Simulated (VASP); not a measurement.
# From one sheet to two: 1T-PtSe2 monolayer, part 3 of 8

What are the lattice, gap and band positions of 1T-PtSe2 monolayer, and what does a second sheet change?

VASP 6.6.1, plane waves and PAW; the level of theory is named at each step.

So far, least gap on mesh and path (eV): step 4 (potential and states of the slab) 1.34.

**7. With spin-orbit coupling**

This step: PBE with D3(BJ), spin-orbit coupling; plane waves and PAW (Pt, Se) (VASP 6.6.1).

For heavy elements spin-orbit coupling shifts the highest filled levels.

Contents of INCAR:

```
SYSTEM = PtSe2
PREC = Normal
ENCUT = 350
EDIFF = 1E-06
NELM = 120
ISMEAR = 0
SIGMA = 0.03
LREAL = .FALSE.
ALGO = Fast
GGA = PE
IVDW = 12
LNONCOLLINEAR = .TRUE.
MAGMOM = 0 0 0 0 0 0 0 0 0
NBANDS = 34
GGA_COMPAT = .FALSE.
LASPH = .TRUE.
LSORBIT = .TRUE.
LMAXMIX = 4
LWAVE = .FALSE.
LCHARG = .FALSE.
KPAR = 4
IDIPOL = 3
LDIPOL = .TRUE.
DIPOL = 0.5 0.5 0.5
```

Contents of POSCAR:

```
PtSe2
1.0
    3.7028369179      0.0000000000      0.0000000000
   -1.8514184590      3.2067508370      0.0000000000
    0.0000000000      0.0000000000     22.0000000000
Pt Se
1 2
Direct
    0.0000000000      0.0000000000      0.5000000000
    0.3333333333      0.6666666667      0.4396979050
    0.6666666667      0.3333333333      0.5603020950
```

Contents of KPOINTS:

```
Automatic mesh
0
Gamma
9 9 1
0 0 0
```

Contents of KPOINTS_OPT:

```
Line mode
14
Line-mode
Reciprocal
  0.00000000   0.00000000   0.00000000 GAMMA
  0.50000000   0.00000000   0.00000000 M

  0.50000000   0.00000000   0.00000000 M
  0.33333333   0.33333333   0.00000000 K

  0.33333333   0.33333333   0.00000000 K
  0.00000000   0.00000000   0.00000000 GAMMA
```

Potentials, in the order of the species: Pt and Se (PBE family, release 64).

Launch:

```console
$ mpirun -np 4 vasp_ncl
```

What it wrote:

```text
[... set-up lines as in an earlier step ...]
 entering main loop
       N       E                     dE             d eps       ncg     rms          rms(c)
DAV:   1     0.149430969572E+03    0.14943E+03   -0.59487E+03   832   0.697E+02
DAV:   2     0.277817617366E+01   -0.14665E+03   -0.13728E+03  1172   0.161E+02
DAV:   3    -0.151761441304E+02   -0.17954E+02   -0.17703E+02  1030   0.648E+01
DAV:   4    -0.155672329455E+02   -0.39109E+00   -0.38977E+00  1004   0.107E+01
DAV:   5    -0.155749178641E+02   -0.76849E-02   -0.76810E-02  1024   0.145E+00    0.140E+01
RMM:   6    -0.148867027511E+02    0.68822E+00   -0.44731E+00   893   0.119E+01    0.789E+00
RMM:   7    -0.147185793563E+02    0.16812E+00   -0.60607E-01   833   0.493E+00    0.419E+00
RMM:   8    -0.146909444544E+02    0.27635E-01   -0.35965E-02   965   0.129E+00    0.138E+00
RMM:   9    -0.146835829417E+02    0.73615E-02   -0.22980E-02   998   0.964E-01    0.220E-01
RMM:  10    -0.146839399202E+02   -0.35698E-03   -0.37141E-03  1038   0.320E-01    0.132E-01
RMM:  11    -0.146839445121E+02   -0.45919E-05   -0.43659E-04  1014   0.140E-01    0.437E-02
RMM:  12    -0.146839491837E+02   -0.46716E-05   -0.13805E-04  1051   0.703E-02    0.204E-02
RMM:  13    -0.146839550274E+02   -0.58437E-05   -0.47871E-05  1074   0.387E-02    0.843E-03
RMM:  14    -0.146839824345E+02   -0.27407E-04   -0.23154E-05   996   0.237E-02    0.520E-03
RMM:  15    -0.146840028825E+02   -0.20448E-04   -0.53889E-06   992   0.122E-02    0.277E-03
RMM:  16    -0.146840382028E+02   -0.35320E-04   -0.34405E-06   881   0.787E-03    0.191E-03
RMM:  17    -0.146840718671E+02   -0.33664E-04   -0.41505E-06   891   0.647E-03    0.127E-03
RMM:  18    -0.146840894151E+02   -0.17548E-04   -0.11259E-06   817   0.398E-03    0.113E-03
RMM:  19    -0.146840984046E+02   -0.89895E-05   -0.42702E-07   762   0.259E-03    0.428E-04
RMM:  20    -0.146841014293E+02   -0.30246E-05   -0.11265E-07   570   0.142E-03    0.461E-04
RMM:  21    -0.146841039297E+02   -0.25004E-05   -0.85569E-08   526   0.116E-03    0.127E-04
RMM:  22    -0.146841046915E+02   -0.76185E-06   -0.44729E-08   465   0.985E-04
   1 F= -.15582307E+02 E0= -.15582307E+02  d E =-.358286E-17  mag=    -0.0000     0.0000    -0.0000
 Start KPOINTS_OPT (optional k-point list driver)
k-point batch [1-12\42]
       N       E                     dE             ncg
DAV:   1    -0.115358236099E+03   -0.24358E+04      824
DAV:   2    -0.180192770740E+04   -0.16866E+04     1146
DAV:   3    -0.203600836873E+04   -0.23408E+03     1026
DAV:   4    -0.204183902493E+04   -0.58307E+01     1012
DAV:   5    -0.204194804161E+04   -0.10902E+00     1046
DAV:   6    -0.204195186598E+04   -0.38244E-02     1140
DAV:   7    -0.204195194736E+04   -0.81376E-04     1124
DAV:   8    -0.204195195054E+04   -0.31756E-05      988
DAV:   9    -0.204195195072E+04   -0.18589E-06      740
[...]
k-point batch [37-42\42]
       N       E                     dE             ncg
DAV:   1     0.261153122934E+04   -0.40351E+03      424
DAV:   2     0.180748193917E+04   -0.80405E+03      554
DAV:   3     0.169176513748E+04   -0.11572E+03      522
DAV:   4     0.168898695984E+04   -0.27782E+01      520
DAV:   5     0.168892467918E+04   -0.62281E-01      550
DAV:   6     0.168892251861E+04   -0.21606E-02      600
DAV:   7     0.168892248741E+04   -0.31198E-04      572
DAV:   8     0.168892248573E+04   -0.16834E-05      530
DAV:   9     0.168892248565E+04   -0.79689E-07      396
```

It took 2.1 min on 4 MPI ranks of AMD EPYC 7R43, shared host; peak memory 1.7 GiB; 8.3 min of CPU time.

From OUTCAR (step 7):

```text
   k-points           NKPTS =     12   k-points in BZ     NKDIM =     12   number of bands    NBANDS=     34

   NELECT =      22.0000    total number of electrons

 dipolmoment           0.000000      0.000000     -0.000000 electrons x Angstroem

 E-fermi :  -2.6855

 k-point     1 :       0.0000    0.0000    0.0000
  band No.  band energies     occupation
    ...
     18      -3.8576      1.00000
     19      -3.2160      1.00000
     20      -3.2160      1.00000
     21      -2.8544      1.00000
     22      -2.8544      1.00000
     23      -0.1271      0.00000
     24      -0.1271      0.00000
     25      -0.0877      0.00000
     26      -0.0877      0.00000
     27       1.4367      0.00000
    ...

 Edisp (eV)   -0.89820

  Total       0.06012     0.06012     0.00041    -0.00000     0.00000     0.00000
  in kB       0.36870     0.36870     0.00250    -0.00000     0.00000     0.00000
  external pressure =        0.25 kB  Pullay stress =        0.00 kB

 POSITION                                       TOTAL-FORCE (eV/Angst)
 -----------------------------------------------------------------------------------
      0.00000      0.00000     11.00000        -0.000000      0.000000      0.000000
     -0.00000      2.13783      9.67335        -0.000000     -0.000000     -0.034170
      1.85142      1.06892     12.32665         0.000000      0.000000      0.034170
 -----------------------------------------------------------------------------------
    total drift:                               -0.000000      0.000000     -0.000000

  FREE ENERGIE OF THE ION-ELECTRON SYSTEM (eV)
  ---------------------------------------------------
  free  energy   TOTEN  =       -15.5823068304 eV

  energy  without entropy=      -15.5823068304  energy(sigma->0) =      -15.58230683

 vacuum level on the upper side and lower side of the slab         2.498         2.498

 Spin-Orbit-Coupling matrix elements
 Ion:    1  E_soc:     -0.7393759
 Ion:    2  E_soc:     -0.0292441
 Ion:    3  E_soc:     -0.0292441

[... 7 parts as in an earlier step ...]

[... 8 further parts left out ...]
```

Numbers from this step:

```
electronic cycles                 : 22
free energy (TOTEN)               : -15.58 eV
Fermi energy                      : -2.686 eV
least gap on mesh and path        : 1.155 eV
least direct gap on mesh and path : 1.406 eV
dipole moment                     : 0, 0, 0 e·Å
```

On-site spin-orbit energy by atom:

```csv
atom,on-site spin-orbit energy (eV)
Pt1,-0.739
Se2,-0.029
Se3,-0.029
```

The electronic bands at the labelled points (eV, zero at the valence-band top; v1 is the highest filled band, c1 the lowest empty one):

```csv
point,v4,v3,v2,v1,c1,c2,c3,c4
Γ,-0.36,-0.36,0.00,0.00,2.73,2.73,2.77,2.77
0.46 of the way,-0.52,-0.52,-0.27,-0.27,1.15,1.15,2.34,2.34
M,-1.91,-1.91,-1.60,-1.60,2.21,2.21,2.48,2.48
0.46 of the way,-1.49,-1.49,-1.16,-1.16,1.76,1.76,2.07,2.07
K,-1.26,-1.26,-1.08,-1.08,1.56,1.56,1.57,1.57
0.46 of the way,-1.06,-1.06,-0.27,-0.27,1.43,1.43,1.74,1.74
Γ,-0.36,-0.36,0.00,0.00,2.73,2.73,2.77,2.77
```

On this path the gap is indirect, 1.15 eV, with the valence top at Γ and the conduction bottom between Γ and M. The least direct gap is 1.42 eV.

**8. A rigid stacking**

This step: PBE with D3(BJ); plane waves and PAW (Pt, Se) (VASP 6.6.1).

System of this step: bilayer of 1T-PtSe2 monolayer. The cell holds 6 atoms: 2 Pt and 4 Se. Its edges and angles: a = 3.703 Å, b = 3.703 Å, c = 25.407 Å, α = 90.0°, β = 90.0°, γ = 120.0°. upper sheet same orientation, shifted by (0.00, 0.00). Vacuum lies along c.

Two rigid sheets are set at a typed distance in several high-symmetry stackings, to find where to start. The upper sheet is shifted or turned in the plane and never flipped over.

Contents of INCAR:

```
SYSTEM = PtSe2
PREC = Normal
ENCUT = 350
EDIFF = 1E-05
NELM = 120
ISMEAR = 0
SIGMA = 0.03
LREAL = .FALSE.
ALGO = Fast
GGA = PE
IVDW = 12
NBANDS = 28
LASPH = .TRUE.
LORBIT = 11
LWAVE = .FALSE.
LCHARG = .FALSE.
KPAR = 4
IDIPOL = 3
LDIPOL = .TRUE.
DIPOL = 0.5 0.5 0.5
```

Contents of POSCAR:

```
PtSe2
1.0
    3.7028369179      0.0000000000      0.0000000000
   -1.8514184590      3.2067508370      0.0000000000
    0.0000000000      0.0000000000     25.4065843600
Pt Se
2 4
Direct
    0.0000000000      0.0000000000      0.3867755700
    0.0000000000      0.0000000000      0.6132244300
    0.3333333300      0.6666666700      0.3345589400
    0.6666666700      0.3333333300      0.4389921900
    0.3333333300      0.6666666700      0.5610078100
    0.6666666700      0.3333333300      0.6654410600
```

KPOINTS is that of step 7.

Launch:

```console
$ mpirun -np 4 vasp_std
```

What it wrote:

```text
[banner, memory and clock lines left out]
running    4 mpi-ranks, on    1 nodes
 distrk:  each k-point on    1 cores,    4 groups
 distr:  one band on    1 cores,    1 groups

 POSCAR found type information on POSCAR PtSe
 POSCAR found :  2 types and       6 ions
 LDA part: xc-table for (Slater+PW92), standard interpolation
 POSCAR, INCAR and KPOINTS ok, starting setup
 FFT: planning ... GRIDC
 FFT: planning ... GRID_SOFT
 FFT: planning ... GRID
 WAVECAR not read
 entering main loop
       N       E                     dE             d eps       ncg     rms          rms(c)
DAV:   1     0.276687470884E+03    0.27669E+03   -0.13936E+04   672   0.918E+02
DAV:   2    -0.300952452039E+01   -0.27970E+03   -0.26858E+03   948   0.206E+02
DAV:   3    -0.295766975514E+02   -0.26567E+02   -0.26023E+02   812   0.698E+01
DAV:   4    -0.302249143502E+02   -0.64822E+00   -0.64391E+00   836   0.115E+01
DAV:   5    -0.302378514693E+02   -0.12937E-01   -0.12929E-01   832   0.161E+00    0.175E+01
RMM:   6    -0.289366116413E+02    0.13012E+01   -0.91094E+00   689   0.144E+01    0.950E+00
RMM:   7    -0.286280947957E+02    0.30852E+00   -0.13418E+00   677   0.625E+00    0.443E+00
RMM:   8    -0.285579004571E+02    0.70194E-01   -0.13487E-01   717   0.215E+00    0.676E-01
RMM:   9    -0.285560255832E+02    0.18749E-02   -0.51877E-02   741   0.111E+00    0.249E-01
RMM:  10    -0.285562237582E+02   -0.19817E-03   -0.56306E-03   796   0.380E-01    0.189E-01
RMM:  11    -0.285563971381E+02   -0.17338E-03   -0.12830E-03   807   0.165E-01    0.102E-01
RMM:  12    -0.285564728919E+02   -0.75754E-04   -0.36339E-04   802   0.896E-02    0.445E-02
RMM:  13    -0.285564862768E+02   -0.13385E-04   -0.96433E-05   741   0.510E-02    0.229E-02
RMM:  14    -0.285565198609E+02   -0.33584E-04   -0.41949E-05   572   0.288E-02    0.768E-03
RMM:  15    -0.285565269951E+02   -0.71341E-05   -0.99385E-06   427   0.138E-02
   1 F= -.30703992E+02 E0= -.30703992E+02  d E =-.424057E-11
```

It took 25 s on 4 MPI ranks; peak memory 0.76 GiB; 96 s of CPU time.

Parts of OUTCAR (step 8):

```text
   k-points           NKPTS =     12   k-points in BZ     NKDIM =     12   number of bands    NBANDS=     28

   ENCUT  =  350.0 eV  25.72 Ry    5.07 a.u.   5.65  5.65 38.76*2*pi/ulx,y,z

   NELECT =      44.0000    total number of electrons

 E-fermi :  -0.6442

 k-point     1 :       0.0000    0.0000    0.0000
  band No.  band energies     occupation
    ...
     18      -1.2423      2.00000
     19      -1.2423      2.00000
     20      -1.1668      2.00000
     21      -1.1668      2.00000
     22      -1.1494      2.00000
     23       1.6771      0.00000
     24       1.6771      0.00000
     25       1.8295      0.00000
     26       1.8295      0.00000
     27       3.3976      0.00000
    ...

 Edisp (eV)   -2.14747

  Total       0.04874     0.04874    -0.89928    -0.00000     0.00000    -0.00000
  in kB       0.25885     0.25885    -4.77596    -0.00000     0.00000    -0.00000
  external pressure =       -1.42 kB  Pullay stress =        0.00 kB

 POSITION                                       TOTAL-FORCE (eV/Angst)
 -----------------------------------------------------------------------------------
      0.00000      0.00000      9.82665        -0.000000      0.000000      0.147636
      0.00000      0.00000     15.57994        -0.000000     -0.000000     -0.147636
     -0.00000      2.13783      8.50000         0.000000      0.000000     -0.027820
      1.85142      1.06892     11.15329        -0.000000      0.000000      0.041281
     -0.00000      2.13783     14.25329         0.000000     -0.000000     -0.041281
      1.85142      1.06892     16.90658        -0.000000     -0.000000      0.027820
 -----------------------------------------------------------------------------------
    total drift:                               -0.000000      0.000000     -0.000000

  FREE ENERGIE OF THE ION-ELECTRON SYSTEM (eV)
  ---------------------------------------------------
  free  energy   TOTEN  =       -30.7039924086 eV

  energy  without entropy=      -30.7039924086  energy(sigma->0) =      -30.70399241

 vacuum level on the upper side and lower side of the slab         4.453         4.453

[... 3 parts as in an earlier step ...]

[... 13 further parts left out ...]
```

This step gave:

```
electronic cycles              : 15
electrons                      : 44
free energy (TOTEN)            : -30.70 eV
Fermi energy                   : -0.6442 eV
gap on the k-mesh              : 0.7995 eV
least direct gap on the k-mesh : 1.119 eV
```

Force by atom:

```csv
atom,x (eV/Å),y (eV/Å),z (eV/Å),size
Pt1,0.000,0.000,0.148,0.148
Pt2,0.000,0.000,-0.148,0.148
Se3,0.000,0.000,-0.028,0.028
Se4,0.000,0.000,0.041,0.041
Se5,0.000,0.000,-0.041,0.041
Se6,0.000,0.000,0.028,0.028
```

Energy at zero smearing: -30.70399 eV.

**9. A rigid stacking**

INCAR is that of step 8.

Contents of POSCAR:

```
PtSe2
1.0
    3.7028369179      0.0000000000      0.0000000000
   -1.8514184590      3.2067508370      0.0000000000
    0.0000000000      0.0000000000     25.4065843600
Pt Se
2 4
Direct
    0.0000000000      0.0000000000      0.3867755700
    0.3333333300      0.6666666700      0.6132244300
    0.3333333300      0.6666666700      0.3345589400
    0.6666666700      0.3333333300      0.4389921900
    0.6666666700      0.3333333300      0.5610078100
    0.0000000000      1.0000000000      0.6654410600
```

KPOINTS is that of step 8.

Launch:

```console
$ mpirun -np 4 vasp_std
```

What it wrote:

```text
[... set-up lines as in an earlier step ...]
 entering main loop
       N       E                     dE             d eps       ncg     rms          rms(c)
DAV:   1     0.278370223889E+03    0.27837E+03   -0.13932E+04   672   0.918E+02
DAV:   2    -0.275848460465E+01   -0.28113E+03   -0.27188E+03   932   0.205E+02
DAV:   3    -0.294036279401E+02   -0.26645E+02   -0.26101E+02   816   0.697E+01
DAV:   4    -0.299863272505E+02   -0.58270E+00   -0.57843E+00   832   0.112E+01
[...]
RMM:  17    -0.283752914370E+02   -0.16813E-04   -0.37132E-06   410   0.766E-03    0.195E-03
RMM:  18    -0.283753046762E+02   -0.13239E-04   -0.30153E-06   340   0.596E-03    0.139E-03
RMM:  19    -0.283753068300E+02   -0.21538E-05   -0.82162E-07   184   0.391E-03
   1 F= -.30517130E+02 E0= -.30517130E+02  d E =-.270604E-12
```

Wall time 25 s (4 MPI ranks); peak memory 0.75 GiB; 96 s of CPU time.

From OUTCAR (step 9):

```text
 Edisp (eV)   -2.14182

  Total       0.35372     0.35372     1.22040    -0.00000     0.00000    -0.00000
  in kB       1.87854     1.87854     6.48138    -0.00000     0.00000    -0.00000
  external pressure =        3.41 kB  Pullay stress =        0.00 kB

 POSITION                                       TOTAL-FORCE (eV/Angst)
 -----------------------------------------------------------------------------------
      0.00000      0.00000      9.82665         0.000000     -0.000000     -0.039259
     -0.00000      2.13783     15.57994        -0.000000      0.000000      0.039259
     -0.00000      2.13783      8.50000         0.000000     -0.000000     -0.016220
      1.85142      1.06892     11.15329         0.000000      0.000000     -0.329226
      1.85142      1.06892     14.25329         0.000000     -0.000000      0.329226
      0.00000      0.00000     16.90658        -0.000000      0.000000      0.016220
 -----------------------------------------------------------------------------------
    total drift:                               -0.000001      0.000001     -0.000007

  FREE ENERGIE OF THE ION-ELECTRON SYSTEM (eV)
  ---------------------------------------------------
  free  energy   TOTEN  =       -30.5171296667 eV

  energy  without entropy=      -30.5171296667  energy(sigma->0) =      -30.51712967

[... 2 parts as in an earlier step ...]

[... 1 further part left out ...]
[key lines of the parts left out:]
E-fermi :  -0.3033
```

Energy at zero smearing: -30.51713 eV.

**10. A rigid stacking**

INCAR is that of step 9.

Contents of POSCAR:

```
PtSe2
1.0
    3.7028369179      0.0000000000      0.0000000000
   -1.8514184590      3.2067508370      0.0000000000
    0.0000000000      0.0000000000     25.4065843600
Pt Se
2 4
Direct
    0.0000000000      0.0000000000      0.3867755700
    0.6666666700      0.3333333300      0.6132244300
    0.3333333300      0.6666666700      0.3345589400
    0.6666666700      0.3333333300      0.4389921900
    1.0000000000      0.0000000000      0.5610078100
    0.3333333300      0.6666666700      0.6654410600
```

KPOINTS is that of step 9.

Launch:

```console
$ mpirun -np 4 vasp_std
```

What it wrote:

```text
[... set-up lines as in an earlier step ...]
 entering main loop
       N       E                     dE             d eps       ncg     rms          rms(c)
DAV:   1     0.275932694624E+03    0.27593E+03   -0.13926E+04   672   0.918E+02
DAV:   2    -0.406157994192E+01   -0.27999E+03   -0.27231E+03   948   0.205E+02
DAV:   3    -0.296280866029E+02   -0.25567E+02   -0.25159E+02   812   0.686E+01
DAV:   4    -0.302117877601E+02   -0.58370E+00   -0.57991E+00   820   0.110E+01
[...]
RMM:  17    -0.285420131245E+02   -0.15617E-04   -0.32329E-06   392   0.720E-03    0.167E-03
RMM:  18    -0.285420254985E+02   -0.12374E-04   -0.24402E-06   306   0.551E-03    0.180E-03
RMM:  19    -0.285420271522E+02   -0.16536E-05   -0.58729E-07   188   0.397E-03
   1 F= -.30688004E+02 E0= -.30688004E+02  d E =-.521980E-14
```

The job ended after 21 s (4 MPI ranks; peak memory 0.81 GiB).

From OUTCAR (step 10):

```text
 Edisp (eV)   -2.14598

  Total      -0.08414    -0.08414    -0.54276     0.00000    -0.00000    -0.00000
  in kB      -0.44683    -0.44683    -2.88253     0.00000    -0.00000    -0.00000
  external pressure =       -1.26 kB  Pullay stress =        0.00 kB

 POSITION                                       TOTAL-FORCE (eV/Angst)
 -----------------------------------------------------------------------------------
      0.00000      0.00000      9.82665         0.000000     -0.000000      0.075390
      1.85142      1.06892     15.57994        -0.000000      0.000000     -0.075390
     -0.00000      2.13783      8.50000        -0.000000     -0.000000     -0.015462
      1.85142      1.06892     11.15329         0.000000     -0.000000      0.025440
      0.00000      0.00000     14.25329        -0.000000      0.000000     -0.025440
     -0.00000      2.13783     16.90658         0.000000     -0.000000      0.015462
 -----------------------------------------------------------------------------------
    total drift:                                0.000001     -0.000001      0.000007

  FREE ENERGIE OF THE ION-ELECTRON SYSTEM (eV)
  ---------------------------------------------------
  free  energy   TOTEN  =       -30.6880042748 eV

  energy  without entropy=      -30.6880042748  energy(sigma->0) =      -30.68800427

[... 2 parts as in an earlier step ...]

[... 1 further part left out ...]
[key lines of the parts left out:]
E-fermi :  -0.6289
```

Energy at zero smearing: -30.68800 eV.

(Part 3 of 8 ends here.)

[Lines on the potential files, build, host, timing and source positions are cut from VASP's logs without a mark.]

[Logs are printed without paths, hosts, clocks, repeated set-up lines and the standing remarks that a program may print on its own settings, such as how far it seeks lower states.]

[Hosts, paths, dates, database ids (printed as entryN), source tags and the programs' standing remarks are cut or masked in the printed files.]

[Runs that stopped without an error message from VASP are left out.]

[In band tables of VASP the shares of atoms and orbitals are scaled to a sum of 1 inside the atoms' spheres.]
